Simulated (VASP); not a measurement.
These are PBEsol GGA, VASP's PBE PAW potentials (set 64) (plane waves; VASP) values and carry that method's errors. For the first row: Run with 520 eV cut-off, 8×8×8 Γ-centred mesh, tetrahedra with Blöchl corrections, potentials Ti_sv Al C.

```csv
system,energy (eV/atom)
Ti$_{3}$AlC (space group Pm-3m),-8.3866
Ti (hcp),-8.3403
Al (fcc),-4.0979
C (graphite),-9.6457
```

The references are the elements' solids at the same level; no temperature or zero-point terms are added.  Without a dispersion term in the relaxation, distances and binding between the weakly bound layers, chains or molecules are unreliable, and so is what depends on them.

### Question
What is the formation energy per atom of Ti3AlC?

### Answer
The references average (3×(-8.3403) + 1×(-4.0979) + 1×(-9.6457))/5 = -7.7529 eV, so the formation energy is -8.3866 − (-7.7529) = -0.634 eV/atom.
